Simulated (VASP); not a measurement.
Method: PBE GGA, VASP's PBE PAW potentials (set 64) (plane waves; VASP 6.6.1).

The input files of a VASP run:

INCAR:
```
SYSTEM = LaB6
PREC = Accurate
ENCUT = 620
EDIFF = 1E-6
NELM = 100
ALGO = Normal
LREAL = .FALSE.
LASPH = .TRUE.
ISMEAR = 1
SIGMA = 0.1
GGA = PE
LMAXMIX = 6
LWAVE = .FALSE.
LCHARG = .FALSE.
IBRION = 2
ISIF = 3
NSW = 40
EDIFFG = -0.02
PSTRESS = 450
```

File POSCAR:
```
LaB6
1
    3.9067964467     0.0000000000    -0.0000000000
    0.0000000000     3.9067964467     0.0000000000
   -0.0000000000    -0.0000000000     3.9067964467
La B
1 6
Direct
  0.0000000000   1.0000000000   0.0000000000
  0.8022242595   0.5000000000   0.5000000000
  0.5000000000   0.1977757405   0.5000000000
  0.5000000000   0.8022242595   0.5000000000
  0.1977757405   0.5000000000   0.5000000000
  0.5000000000   0.5000000000   0.8022242595
  0.5000000000   0.5000000000   0.1977757405
```

**KPOINTS**
```
K-points
0
gamma
 8 8 8
0 0 0
```

POTCAR, in this order: La B (PBE.64 set). Program: vasp_std.

What does the run give for the energy per atom (σ→0) and band gap (on the k-mesh)?

```yaml
energy per atom (σ→0): -6.799 eV/atom
band gap (on the k-mesh): none (metal, semimetal or under 0.01 eV)
```

File OSZICAR:
```
...
DAV:   9    -0.476004434406E+02    0.86056E-01   -0.28038E-01  2038   0.490E+00    0.553E-01
DAV:  10    -0.475892887809E+02    0.11155E-01   -0.10271E-01  2132   0.327E+00    0.108E-01
DAV:  11    -0.475904268713E+02   -0.11381E-02   -0.85758E-03  2086   0.845E-01    0.129E-01
DAV:  12    -0.475899099644E+02    0.51691E-03   -0.20636E-03  2074   0.567E-01    0.561E-02
DAV:  13    -0.475898111286E+02    0.98836E-04   -0.12030E-03  2174   0.323E-01    0.942E-03
DAV:  14    -0.475898105222E+02    0.60645E-06   -0.76764E-05  1928   0.797E-02    0.220E-03
DAV:  15    -0.475898111814E+02   -0.65920E-06   -0.46824E-06  1832   0.240E-02
   1 F= -.30841760E+02 E0= -.30841878E+02  d E =-.308418E+02
```

The compound is LaB6 in the cab6 structure. It was relaxed first under an external pressure of 45 GPa. With PSTRESS set, F and E0 in the last line of OSZICAR include the pressure–volume term, which the energy per atom leaves out. The electron count is odd and the run is not spin-polarised, which forces a metal.
